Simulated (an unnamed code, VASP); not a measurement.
**BaP2Pb2 in VASP and in the unnamed code**

POSCAR

```
BaP2Pb2
1.0
    0.0000000000      4.4096560000      0.0000000000
    4.4096560000      0.0000000000      0.0000000000
    2.2048280000      2.2048280000     -7.2568950000
Ba P Pb
1 2 2
Direct
    0.0000000000      0.0000000000      0.0000000000
    0.3607000000      0.3607000000      0.2786000000
    0.6393000000      0.6393000000      0.7214000000
    0.7500000000      0.2500000000      0.5000000000
    0.2500000000      0.7500000000      0.5000000000
```

The input INCAR.step1:

```
PREC = Accurate ; ENCUT = 520
ISMEAR = -1 ; SIGMA = 0.005
LREAL = False ; LASPH = True
NELM = 80 ; NBANDS = 32
GGA = PE ; ALGO = Normal
EDIFF = 1E-4 ; LWAVE = True
LCHARG = False
```

The input INCAR.step2:

```
PREC = Accurate ; ENCUT = 520
EDIFF = 1E-7 ; ISMEAR = -1
SIGMA = 0.005 ; LREAL = False
LASPH = True ; NELM = 80
ALGO = Normal ; ISIF = 2
LWAVE = False ; LCHARG = False
METAGGA = R2SCAN ; LMIXTAU = True
NBANDS = 32 ; ISTART = 1
```

Contents of KPOINTS:

```
Automatic mesh
0
Gamma
  4 4 4
```

Input for the unnamed code:

```yaml
crystal:
  lattice:
    - [0.0, 4.409656, 0.0]
    - [4.409656, 0.0, 0.0]
    - [2.204828, 2.204828, -7.256895]
  atoms:
    - { symbol: Ba, position: [0.0, 0.0, 0.0] }
    - { symbol: P, position: [0.3607, 0.3607, 0.2786] }
    - { symbol: P, position: [0.6393, 0.6393, 0.7214] }
    - { symbol: Pb, position: [0.75, 0.25, 0.5] }
    - { symbol: Pb, position: [0.25, 0.75, 0.5] }
  symmetry: { tolerance: 0.0003 }
kpoints:
  mp_grid: { grid: [4, 4, 4], shift: [0, 0, 0] }
magnetization:
  spin_polarized: false
scf:
  occupations: { method: fermi_dirac, width: 0.005 }
hamiltonian:
  pseudopotentials: { kind: paw }
  xc: r2scan
basis:
  ecutwfc: 500
output:
  forces: true
  stress: true
  eigenvalues: true
```

The cell was built by a generator and needn't be a form met in nature.

Alike in both runs: task single point; functional r2SCAN; k mesh 4 × 4 × 4; occupations fermi-dirac, width 0.005 eV; no spin polarisation.

|  | VASP | unnamed code |
| --- | --- | --- |
| version | VASP 6.6.1 | unnamed code |
| potentials or method | VASP PAW PBE potentials, release 64 (Ba_sv, P, Pb_d) | PAW plane waves |
| plane-wave cutoff (eV) | 520 | 500 |
| valence electrons in the cell | 48 | 48 |

|  | VASP | unnamed code | unnamed code less VASP |
| --- | --- | --- | --- |
| gap on the k mesh at the Fermi level (eV) | none | none | - |
| pressure (GPa) | 11.1 | 11.0 | -0.14 |
| largest component of the traceless stress (GPa) | 4.14 | 4.10 | -0.031 |
| rms of the force components (eV/Å) | 0.985 | 0.992 | +0.0064 |

Atom by atom the forces differ by 0.006 eV/Å (rms over components). A gap of «none» marks a metal or a gap that the smearing closes.

Caveats: the k mesh is coarse (spacing up to 0.37 Å⁻¹), so the values aren't converged; the PAW data sets were made with another functional, which shifts forces and pressure a little (VASP). The runs have no spin-orbit coupling, so splittings on Ba, Pb are missing.

Cost of the runs:

- unnamed code: 11 s of wall time on 1 thread of an Arm Neoverse V1, started by `dft run input.yaml --threads 1 --pin off --max-ram 2560MiB --backend cpu --events-out ev --progress --plain --runs-dir out`.

Each time is that of a single run on a shared host, so it is rough. A run may also have computed things that aren't shown. The unnamed code was a development build. These times show the scale of the cost.
